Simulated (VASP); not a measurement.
# Ca3V2O8 (P1) in VASP: single point with r2SCAN

Aim: the single point of Ca3V2O8 with r2SCAN.

All numbers are computed with VASP 6.6.1; they aren't measurements. Logs are shortened: lines on timing, memory, paths and dates and some standing lists are left out, and cuts for length are marked.

## (1) The cell of the first run

The typed cell holds 13 atoms: a = 5.707 Å, b = 5.607 Å, c = 7.279 Å, α = 66.40°, β = 66.75°, γ = 58.68°.

## (2) Single point, r2SCAN

Contents of POSCAR:

```
Ca3V2O8
1.0
    4.9602427800      2.8232921100     -0.0073020000
    4.9027847900     -2.7210043300     -0.0318120400
    3.2936461200      0.0054553700     -6.4915673100
Ca V O
3 2 8
Direct
    0.0035843500      0.0157559200      0.0033473600
    0.7875351400      0.8054028200      0.5958064000
    0.2111201300      0.2121856900      0.3909898500
    0.5695956000      0.6089908200      0.2243234000
    0.4334853100      0.3966960400      0.7762228100
    0.7282258100      0.7463186800      0.3009214600
    0.2643256100      0.2637983900      0.7090846400
    0.6786455600      0.6754385400      0.9586012000
    0.3123779100      0.3328965300      0.0422864300
    0.7987014400      0.2429942000      0.6977537500
    0.7634521000      0.2111010200      0.3027456500
    0.2072017000      0.7264959500      0.3178957800
    0.2348649400      0.8073935400      0.6966327000
```

Contents of INCAR.step1:

```
SYSTEM = Ca3V2O8
PREC     = Accurate       ! precision mode
ENCUT    = 520            ! plane-wave cutoff, eV
ISMEAR   = -5             ! smearing method
SIGMA    = 0.1            ! smearing width, eV
LREAL    = .FALSE.        ! projectors in reciprocal space
LASPH    = .TRUE.         ! aspherical terms in the spheres
NELM     = 80             ! most SCF steps
NBANDS   = 64             ! bands
GGA      = PE             ! functional
ALGO     = Normal         ! electronic algorithm
EDIFF    = 1E-4           ! SCF threshold, eV
LWAVE    = .TRUE.         ! write WAVECAR
LCHARG   = .FALSE.        ! write CHGCAR
```

Contents of INCAR.step2:

```
SYSTEM = Ca3V2O8
PREC     = Accurate       ! precision mode
ENCUT    = 520            ! plane-wave cutoff, eV
EDIFF    = 1E-6           ! SCF threshold, eV
ISMEAR   = -5             ! smearing method
SIGMA    = 0.1            ! smearing width, eV
LREAL    = .FALSE.        ! projectors in reciprocal space
LASPH    = .TRUE.         ! aspherical terms in the spheres
NELM     = 80             ! most SCF steps
ALGO     = Normal         ! electronic algorithm
ISIF     = 2              ! what is computed and relaxed
LWAVE    = .FALSE.        ! write WAVECAR
LCHARG   = .FALSE.        ! write CHGCAR
METAGGA  = R2SCAN         ! meta-GGA
LMIXTAU  = .TRUE.       
NBANDS   = 64             ! bands
ISTART   = 1
```

Contents of KPOINTS:

```
Automatic mesh
0
G
  4 4 3
  0 0 0
```

Potentials or basis: VASP PAW PBE potentials, release 64 (Ca_sv, V_sv, O).

Command:

```bash
cat potpaw_PBE.64/Ca_sv/POTCAR potpaw_PBE.64/V_sv/POTCAR potpaw_PBE.64/O/POTCAR > POTCAR
cp INCAR.step1 INCAR
mpirun -np 1 vasp_std > vasp.out
cp INCAR.step2 INCAR
mpirun -np 1 vasp_std > vasp.out
```

OUTCAR:

```text
SYSTEM = Ca3V2O8
   PREC = Accurate
   ENCUT = 520
   EDIFF = 1E-6
   ISMEAR = -5
   LREAL = .FALSE.
   LASPH = .TRUE.
   NELM = 80
   ISIF = 2
   METAGGA = R2SCAN
   ISTART = 1

 ion  position               nearest neighbor table
   1  0.004  0.016  0.003-  11 2.41   7 2.45  10 2.48  13 2.50  12 2.53   6 2.57
   2  0.788  0.805  0.596-   8 2.35  11 2.40  12 2.41   6 2.47
   3  0.211  0.212  0.391-   9 2.26  13 2.45  10 2.51
   4  0.570  0.609  0.224-   8 1.73  12 1.73   6 1.79  11 1.85
   5  0.433  0.397  0.776-  10 1.73   9 1.73   7 1.77  13 1.91
   6  0.728  0.746  0.301-   4 1.79   2 2.47   1 2.57
   7  0.264  0.264  0.709-   5 1.77   1 2.45
   8  0.679  0.675  0.959-   4 1.73   2 2.35
   9  0.312  0.333  0.042-   5 1.73   3 2.26
  10  0.799  0.243  0.698-   5 1.73   1 2.48   3 2.51
  11  0.763  0.211  0.303-   4 1.85   2 2.40   1 2.41
  12  0.207  0.726  0.318-   4 1.73   2 2.41   1 2.53
  13  0.235  0.807  0.697-   5 1.91   3 2.45   1 2.50

  LATTYP: Found a triclinic cell.
 ALAT       =     5.7074547825
 B/A-ratio  =     0.9714747726
 C/A-ratio  =     1.2754066114
 COS(alpha) =     0.0014960841
 COS(beta)  =     0.3947412875
 COS(gamma) =     0.5036365035

  Lattice vectors:

 A1 = (  -4.9602427800,  -2.8232921100,   0.0073020000)
 A2 = (  -0.0574579900,  -5.5442964400,  -0.0245100400)
 A3 = (  -3.2936461200,  -0.0054553700,   6.4915673100)

Analysis of symmetry for initial positions (statically):
=====================================================================
 Subroutine PRICEL returns:
 Original cell was already a primitive cell.

 Routine SETGRP: Setting up the symmetry group for a
 triclinic supercell.

 Subroutine GETGRP returns: Found  1 space group operations
 (whereof  1 operations were pure point group operations)
 out of a pool of  2 trial point group operations.

The static configuration has the point symmetry C_1 .

Analysis of symmetry for dynamics (positions and initial velocities):
=====================================================================
 Subroutine PRICEL returns:
 Original cell was already a primitive cell.

 Routine SETGRP: Setting up the symmetry group for a
 triclinic supercell.

 Subroutine GETGRP returns: Found  1 space group operations
 (whereof  1 operations were pure point group operations)
 out of a pool of  2 trial point group operations.

The dynamic configuration has the point symmetry C_1 .

 Subroutine INISYM returns: Found  1 space group operations
 (whereof  1 operations are pure point group operations),
 and found     1 'primitive' translations

----------------------------------------------------------------------------------------

                                     Primitive cell

  volume of cell :     177.1113

  direct lattice vectors                    reciprocal lattice vectors
     4.960242780  2.823292110 -0.007302000     0.099732521  0.179107601  0.050752108
     4.902784790 -2.721004330 -0.031812040     0.103480416 -0.181669379  0.052350500
     3.293646120  0.005455370 -6.491567310    -0.000619291  0.000688806 -0.154359636

  length of vectors
     5.707454782  5.607332277  7.279325564     0.211191583  0.215528501  0.154362415

  position of ions in fractional coordinates (direct lattice)
     0.003584350  0.015755920  0.003347360
     0.787535140  0.805402820  0.595806400
     0.211120130  0.212185690  0.390989850
     0.569595600  0.608990820  0.224323400
     0.433485310  0.396696040  0.776222810
     0.728225810  0.746318680  0.300921460
     0.264325610  0.263798390  0.709084640
     0.678645560  0.675438540  0.958601200
     0.312377910  0.332896530  0.042286430
     0.798701440  0.242994200  0.697753750
     0.763452100  0.211101020  0.302745650
     0.207201700  0.726495950  0.317895780
     0.234864940  0.807393540  0.696632700

  ion indices of the primitive-cell ions
   primitive index   ion index
                 1           1
                 2           2
                 3           3
                 4           4
                 5           5
                 6           6
                 7           7
                 8           8
                 9           9
                10          10
                11          11
                12          12
                13          13

----------------------------------------------------------------------------------------

 KPOINTS: Automatic mesh

Automatic generation of k-mesh.
 Grid dimensions read from file:
 generate k-points for:    4    4    3

 Generating k-lattice:

  Cartesian coordinates                     Fractional coordinates (reciprocal lattice)
     0.024933130  0.044776900  0.012688027     0.250000000 -0.000000000 -0.000000000
     0.025870104 -0.045417345  0.013087625    -0.000000000  0.250000000  0.000000000
    -0.000206430  0.000229602 -0.051453212    -0.000000000  0.000000000  0.333333333

  Length of vectors
     0.052797896  0.053882125  0.051454138

  Shift w.r.t. Gamma in fractional coordinates (k-lattice)
     0.000000000  0.000000000  0.000000000

 TETIRR: Found    144 inequivalent tetrahedra from      288

 Subroutine IBZKPT returns following result:
 ===========================================

 Found     26 irreducible k-points:

 Following reciprocal coordinates:
            Coordinates               Weight
  0.000000  0.000000  0.000000      1.000000
  0.250000 -0.000000  0.000000      2.000000
  0.500000 -0.000000  0.000000      1.000000
  0.000000  0.250000  0.000000      2.000000
  0.250000  0.250000  0.000000      2.000000
  0.500000  0.250000  0.000000      2.000000
[... 16 lines left out ...]
  0.000000 -0.250000  0.333333      2.000000
  0.250000 -0.250000  0.333333      2.000000
 [... further k-points ...]
   k-points           NKPTS =     26   k-points in BZ     NKDIM =     26   number of bands    NBANDS=     64
   number of dos      NEDOS =    301   number of ions     NIONS =     13
   total plane-waves  NPLWV =  95256
   dimension x,y,z NGX =    42 NGY =   42 NGZ =   54
   dimension x,y,z NGXF=    84 NGYF=   84 NGZF=  108
   ions per type =               3   2   8
   NGX,Y,Z   is equivalent  to a cutoff of  12.23, 12.45, 12.33 a.u.
   NGXF,Y,Z  is equivalent  to a cutoff of  24.47, 24.90, 24.67 a.u.
 SYSTEM =  Ca3V2O8
   PREC   = accura    normal or accurate (medium, high low for compatibility)
   ISTART =      1    job   : 0-new  1-cont  2-samecut
   ICHARG =      0    charge: 1-file 2-atom 10-const
   ISPIN  =      1    spin polarized calculation?
   LNONCOLLINEAR =      F non collinear calculations
   LSORBIT =      F    spin-orbit coupling
   LASPH  =      T    aspherical Exc in radial PAW
   ENCUT  =  520.0 eV  38.22 Ry    6.18 a.u.  10.61 10.43 13.53*2*pi/ulx,y,z
   NELM   =     80;   NELMIN=  2; NELMDL=  0     # of ELM steps
   EDIFF  = 0.1E-05   stopping-criterion for ELM
   LREAL  =      F    real-space projection
   EDIFFG = 0.1E-04   stopping-criterion for IOM
   NSW    =      0    number of steps for IOM
   IBRION =     -1    ionic relax: 0-MD 1-quasi-New 2-CG
   NFREE  =      0    steps in history (QN), initial steepest desc. (CG)
   ISIF   =      2    stress and relaxation
   ISYM   =      2    0-nonsym 1-usesym 2-fastsym
   POTIM  = 0.5000    time-step for ionic-motion
   TEBEG  =    0.0;   TEEND  =   0.0 temperature during run
   PSTRESS=    0.0 pullay stress
   NELECT =     104.0000    total number of electrons
   NUPDOWN=      -1.0000    fix difference up-down
   EMIN   =  10.00;   EMAX   =-10.00  energy-range for DOS
   EFERMI =   0.00;   METHOD = LEGACY
   ISMEAR =    -5;   SIGMA  =   0.10  broadening in eV -4-tet -1-fermi 0-gaus
   EFERMI_NEDOS =   21; number of points for ismear=-14 and -15
   IALGO  =     38    algorithm
   IMIX   =      4    mixing-type and parameters
     AMIX     =   0.40;   BMIX     =  1.00
     AMIX_MAG =   1.60;   BMIX_MAG =  1.00
  volume/ion in A,a.u.               =      13.62        91.94
  Fermi-wavevector in a.u.,A,eV,Ry     =   1.370894  2.590614 25.570111  1.879350
  Thomas-Fermi vector in A             =   2.496639
   LORBIT       =      0    0 simple, 1 ext, 2 COOP (PROOUT), +10 PAW based schemes
   METAGGA = R2SCAN    functional components
   LHFCALC =     F    Hartree Fock is set to
   AEXX    =    0.0000 exact exchange contribution
   IVDW    =     0    specifies the selected vdW correction
   LEPSILON=     F    determine dielectric tensor
   LRPA    =     F    only Hartree local field effects (RPA)
 non-spin polarized calculation
 Fermi weights with tetrahedron method with Bloechl corrections
  energy-cutoff  :      520.00
  volume of cell :      177.11
 maximum number of plane-waves:      4790
   NGX = 21   NGY = 21   NGZ = 27

 number of electron     103.9999998 magnetization

 Free energy of the ion-electron system (eV)
  ---------------------------------------------------
  ext. energy  EPLUGINS =         0.00000000
  ---------------------------------------------------
  free energy    TOTEN  =      -135.52913837 eV

  energy without entropy =     -135.52913837  energy(sigma->0) =     -135.52913837

 E-fermi :   1.9168     XC(G=0): -10.7517

 val. band max:        1.8266621159   @ k =   0.0000   0.0000   0.0000
 cond. band min:       4.7514548321   @ k =   0.0000   0.5000   0.0000
 fundamental gap:      2.9247927162
 Fermi energy:         1.9168349590

 k-point     1 :       0.0000    0.0000    0.0000
  band No.  band energies     occupation
      1     -64.9271      2.00000
      2     -64.7697      2.00000
      3     -38.3759      2.00000
      4     -38.3191      2.00000
      5     -38.1737      2.00000
      6     -37.7408      2.00000
[... 56 lines left out ...]
     63       7.2869      0.00000
     64       8.2528      0.00000

 k-point     2 :       0.2500   -0.0000    0.0000
  band No.  band energies     occupation
      1     -64.9271      2.00000
      2     -64.7697      2.00000
      3     -38.3739      2.00000
      4     -38.3212      2.00000
      5     -38.1741      2.00000
      6     -37.7406      2.00000
[... 1530 lines left out ...]
     63       8.5431      0.00000
     64       8.6341      0.00000

 [... further k-points ...]

------------------------ aborting loop because EDIFF is reached ----------------------------------------

  FORCE on cell =-STRESS in cart. coord.  units (eV):
  Direction    XX          YY          ZZ          XY          YZ          ZX
  --------------------------------------------------------------------------------------
  -------------------------------------------------------------------------------------
  Total      -11.4058382    -12.0718551    -12.5528020      0.7546096      0.3678374     -1.1323488
  in kB     -103.1790492   -109.2039454   -113.5546684      6.8263203      3.3275162    -10.2434091
  external PRESSURE =    -108.6458877 kB  Pullay stress =       0.0000000 kB

 VOLUME and BASIS-vectors are now :
 -----------------------------------------------------------------------------
  energy-cutoff  :      520.00
  volume of cell :      177.11
      direct lattice vectors                 reciprocal lattice vectors
     4.960242780  2.823292110 -0.007302000     0.099732521  0.179107601  0.050752108
     4.902784790 -2.721004330 -0.031812040     0.103480416 -0.181669379  0.052350500
     3.293646120  0.005455370 -6.491567310    -0.000619291  0.000688806 -0.154359636

 POSITION                                       TOTAL-FORCE (eV/Angst)
 -----------------------------------------------------------------------------------
      0.10605     -0.03273     -0.02226        -0.176393      0.123539      0.250498
      9.81746      0.03519     -3.89909         0.470408      0.082809     -0.186918
      3.37529      0.02083     -2.54643        -0.332786     -0.157552     -0.669469
      6.54993     -0.04771     -1.47974         0.788444      3.510711      0.894538
      6.65171      0.14868     -5.05469        -0.686523     -4.021400     -1.122659
      8.26235      0.02690     -1.98251        -1.865569     -0.568762      0.188313
      4.93994      0.03234     -4.61339         1.755135      0.599988      0.286842
      9.83507      0.08337     -6.24927        -0.355602     -0.688189     -1.401368
      3.32087     -0.02365     -0.28738         0.311568      0.770668      1.311085
      7.45126      1.59759     -4.54308        -0.313640     -1.817014     -0.104167
      5.81903      1.58269     -1.97758         0.898425     -3.091747      0.307133
      5.63666     -1.39007     -2.08827         0.465586      1.125296      0.592772
      7.41793     -1.53003     -4.54964        -0.959052      4.131652     -0.346600
 -----------------------------------------------------------------------------------
    total drift:                                0.000230      0.014290      0.004171

  FREE ENERGIE OF THE ION-ELECTRON SYSTEM (eV)
  ---------------------------------------------------
  free  energy   TOTEN  =      -135.5291383709 eV

  energy  without entropy=     -135.5291383709  energy(sigma->0) =     -135.52913837
```

It took 31 min on 1 thread of Intel Xeon 8481C, shared host; peak memory 0.47 GiB.

Results:

```yaml
Free_energy: -135.5291 eV
Pressure: -10.9 GPa
Largest_force: 4.256 eV/Å
Band_gap_on_the_k_mesh: 2.92 eV (least direct gap 3.04 eV)
```

Forces on the atoms (eV/Å):
```
Ca  -0.176  0.124  0.250
Ca   0.470  0.083 -0.187
Ca  -0.333 -0.158 -0.669
V    0.788  3.511  0.895
V   -0.687 -4.021 -1.123
O   -1.866 -0.569  0.188
O    1.755  0.600  0.287
O   -0.356 -0.688 -1.401
O    0.312  0.771  1.311
O   -0.314 -1.817 -0.104
O    0.898 -3.092  0.307
O    0.466  1.125  0.593
O   -0.959  4.132 -0.347
```

Stress tensor (GPa, compression positive):
```
-10.32   0.68  -1.02
  0.68 -10.92   0.33
 -1.02   0.33 -11.36
```

Caveat: the cell stands under tension; the PAW data sets were made with another functional, which shifts forces and pressure a little. A k mesh can miss the band edges.
